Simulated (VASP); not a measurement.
Output of a VASP run:

File OSZICAR:
```
       N       E                     dE             d eps       ncg     rms          rms(c)
DAV:   1     0.205276928442E+03    0.20528E+03   -0.15059E+04  2018   0.218E+03
DAV:   2     0.117737664771E+02   -0.19350E+03   -0.19167E+03  2016   0.439E+02
DAV:   3    -0.711603712188E+01   -0.18890E+02   -0.18808E+02  2292   0.146E+02
DAV:   4    -0.770602382022E+01   -0.58999E+00   -0.58927E+00  2328   0.282E+01
DAV:   5    -0.772924139532E+01   -0.23218E-01   -0.23205E-01  2692   0.513E+00    0.310E+00
DAV:   6    -0.769200902482E+01    0.37232E-01   -0.28882E-02  2414   0.238E+00    0.182E+00
DAV:   7    -0.767408553100E+01    0.17923E-01   -0.48740E-02  2204   0.252E+00    0.169E-01
DAV:   8    -0.767579595107E+01   -0.17104E-02   -0.52807E-03  2142   0.934E-01    0.592E-02
DAV:   9    -0.767619405515E+01   -0.39810E-03   -0.62530E-04  2506   0.166E-01    0.167E-02
DAV:  10    -0.767620058072E+01   -0.65256E-05   -0.36985E-05  2296   0.589E-02    0.571E-03
DAV:  11    -0.767620359820E+01   -0.30175E-05   -0.80983E-06  2128   0.195E-02    0.143E-03
DAV:  12    -0.767620404919E+01   -0.45099E-06   -0.19185E-07  1776   0.422E-03    0.533E-04
DAV:  13    -0.767620389075E+01    0.15844E-06   -0.60719E-08  1570   0.201E-03    0.120E-04
DAV:  14    -0.767620388162E+01    0.91331E-08   -0.82921E-09  1036   0.135E-03
   1 F= -.83303212E+01 E0= -.83303212E+01  d E =0.000000E+00
```

**OUTCAR**
```
------------------------ aborting loop because EDIFF is reached ----------------------------------------
  Edisp (eV):   -0.65412
  FORCE on cell =-STRESS in cart. coord.  units (eV):
  Direction    XX          YY          ZZ          XY          YZ          ZX
  --------------------------------------------------------------------------------------
  Total      -0.01387    -0.01387    -0.01387     0.00000     0.00000    -0.00000
  in kB      -0.31473    -0.31473    -0.31473     0.00000     0.00000    -0.00000
  external pressure =       -0.31 kB  Pullay stress =        0.00 kB
  volume of cell :       70.62
      direct lattice vectors                 reciprocal lattice vectors
     0.000000000  3.280640176  3.280640176    -0.152409278  0.152409278  0.152409278
     3.280640176  0.000000000  3.280640176     0.152409278 -0.152409278  0.152409278
     3.280640176  3.280640176  0.000000000     0.152409278  0.152409278 -0.152409278
 POSITION                                       TOTAL-FORCE (eV/Angst)
 -----------------------------------------------------------------------------------
      0.00000      0.00000      0.00000        -0.000000      0.000000     -0.000000
      1.64032      1.64032      1.64032         0.000000     -0.000000      0.000000
 -----------------------------------------------------------------------------------
    total drift:                                0.000000      0.000000      0.000000
  FREE ENERGIE OF THE ION-ELECTRON SYSTEM (eV)
  ---------------------------------------------------
  free  energy   TOTEN  =        -8.3303212026 eV

  energy  without entropy=       -8.3303212026  energy(sigma->0) =       -8.33032120

 total charge

# of ion       s       p       d       tot
------------------------------------------
    1        1.167   1.186   9.965  12.319
    2        1.167   1.186   9.965  12.319
--------------------------------------------------
tot          2.335   2.373  19.930  24.637
```
(Selected blocks of OUTCAR.)

File POSCAR:
```
Sn
1
   -0.0000000000     3.2806401763     3.2806401763
    3.2806401763     0.0000000000     3.2806401763
    3.2806401763     3.2806401763    -0.0000000000
Sn
2
Direct
  0.0000000000   0.0000000000   0.0000000000
  0.2500000000   0.2500000000   0.2500000000
```

Write an INCAR and KPOINTS that could have produced this output.

Several could match; the one computed here: the input of the run itself, PBE GGA with D4 dispersion, plane waves, VASP's PBE PAW potentials (set 64).

INCAR:
```
SYSTEM = Sn
PREC = Accurate
ENCUT = 520
EDIFF = 1E-7
NELM = 100
ALGO = Normal
LREAL = .FALSE.
LASPH = .TRUE.
ISMEAR = -5
GGA = PE
IVDW = 13
LMAXMIX = 4
LWAVE = .FALSE.
LCHARG = .TRUE.
LORBIT = 11
NEDOS = 601
ISIF = 2
```

File KPOINTS:
```
kpoints
0
G
 11 11 11
```

POTCAR, in this order: Sn_d (PBE.64 set). Program: vasp_std.

For a metal the tetrahedron method with Blöchl corrections gives inexact stress and forces.

The compound is Sn in the diamond structure, grey tin, stable below 13 °C. It was relaxed first.
